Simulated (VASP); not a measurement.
Method: PBEsol GGA, VASP's PBE PAW potentials (set 64) (plane waves; VASP 6.6.1).

The input files of a VASP run:

**INCAR**
```
SYSTEM=PbI2
PREC=Accurate; ENCUT=400; LREAL=.FALSE.
LASPH=.TRUE.; ICHARG=11
EDIFF=1E-7; NELM=100; ALGO=Normal
LMAXMIX=4
ISMEAR=0; SIGMA=0.05
GGA=PS
LWAVE=.FALSE.; LCHARG=.FALSE.; LORBIT=11
```

File POSCAR:
```
PbI2
1
    2.2665991560     1.3086220464     7.0801437242
   -2.2665991560     1.3086220464     7.0801437242
    0.0000000000    -2.6172430835     7.0801437215
Pb I
1 2
Direct
  0.0000000000   0.0000000000   0.0000000000
  0.2453434153   0.2453434153   0.2453434153
  0.7546565847   0.7546565847   0.7546565847
```

KPOINTS:
```
k-points along high-symmetry lines
12
Line-mode
Reciprocal
  0.000000   0.000000   0.000000 ! GAMMA
  0.500000   0.500000   0.500000 ! T

  0.500000   0.500000   0.500000 ! T
  0.809647   0.190353   0.500000 ! H_2

  0.500000  -0.190353   0.190353 ! H_0
  0.500000   0.000000   0.000000 ! L

  0.500000   0.000000   0.000000 ! L
  0.000000   0.000000   0.000000 ! GAMMA

  0.000000   0.000000   0.000000 ! GAMMA
  0.345177  -0.345177   0.000000 ! S_0

  0.654823   0.000000   0.345177 ! S_2
  0.500000   0.000000   0.500000 ! F

  0.500000   0.000000   0.500000 ! F
  0.000000   0.000000   0.000000 ! GAMMA
```

POTCAR, in this order: Pb_d I (PBE.64 set). Program: vasp_std. Read from the step before: CHGCAR.

Question: What will the output report for the number of irreducible k-points (NKPTS), number of bands (NBANDS), largest plane-wave count, number of space-group operations, FFT grid (NGX, NGY, NGZ)?

Answer: 
The number of irreducible k-points (NKPTS) is 84. The number of bands (NBANDS) is 18 and the largest plane-wave count is 2327. The number of space-group operations is 12 and the FFT grid (NGX, NGY, NGZ) is 50 × 50 × 50.

The structure comes from a measured PbI2 entry (R-3m) of the Crystallography Open Database, whose conditions weren't checked. It was relaxed first.
